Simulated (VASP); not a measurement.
Input for VASP

**KPOINTS**
```
kpoints
0
gamma
  14 14 14
0 0 0
```

### INCAR
```
EDIFF = 1E-7   ! SCF stop (eV)
MAGMOM = 2.5 0.0
GGA = PS
ENCUT = 600   ! plane-wave cut-off (eV)
LCHARG = F
LREAL = F   ! projection in real space or not
SIGMA = 0.1   ! width (eV)
ISPIN = 2   ! spin-polarised
ISMEAR = 1   ! Methfessel-Paxton
NELM = 100   ! most electronic steps
SYSTEM = MnN
LWAVE = F
PREC = Accurate
ISIF = 2   ! forces and stress, cell fixed
LORBIT = 10
ALGO = Normal   ! blocked Davidson
LASPH = T   ! aspherical one-centre terms
LMAXMIX = 4
```

File POSCAR:
```
MnN
1
    1.4116646647     0.8251308320     2.3230821735
   -1.4466716787     0.8251308320     2.3445196961
   -0.0175035072    -1.6502607889     2.3338009630
Mn N
1 1
Direct
  0.7500222945   0.7500222945   0.7500222944
  0.2499777055   0.2499777055   0.2499777056
```

POTCAR, in this order: Mn_pv N (PBE.64 set). Program: vasp_std.

**Question.** Translate this PBEsol calculation to Quantum ESPRESSO's pw.x.

**Answer.** One equivalent input (not run):
```
&CONTROL
  calculation = 'scf'
  pseudo_dir = './pseudo'
  outdir = './out'
  tprnfor = .true.
  tstress = .true.
/
&SYSTEM
  ibrav = 0
  nat = 2
  ntyp = 2
  ecutwfc = 96
  occupations = 'smearing'
  smearing = 'methfessel-paxton'
  degauss = 0.00735
  input_dft = 'pbesol'
  nspin = 2
  starting_magnetization(1) = 0.25
/
&ELECTRONS
  conv_thr = 7.3e-09
  electron_maxstep = 100
/
ATOMIC_SPECIES
  Mn 54.938 Mn.upf
  N 14.007 N.upf
CELL_PARAMETERS angstrom
     1.4116647    0.8251308    2.3230822
    -1.4466717    0.8251308    2.3445197
    -0.0175035   -1.6502608    2.3338010
ATOMIC_POSITIONS crystal
  Mn   0.7500223  0.7500223  0.7500223
  N    0.2499777  0.2499777  0.2499777
K_POINTS automatic
  14 14 14 0 0 0
```
The two are equivalent in intent, not identical: the potentials are each code's own (VASP's PAW set, PseudoDojo norm-conserving files in pw.x), so ENCUT and ecutwfc are chosen apart and not converted; conv_thr bounds pw.x's estimated SCF error, while EDIFF bounds the energy change between steps; starting_magnetization is a fraction of the valence charge and MAGMOM a moment in μB, so they match only roughly.

The structure was generated: MnN was put into the alpha-GeTe type (R3m), which need not be its known phase. This cell was strained or had an atom moved on purpose.
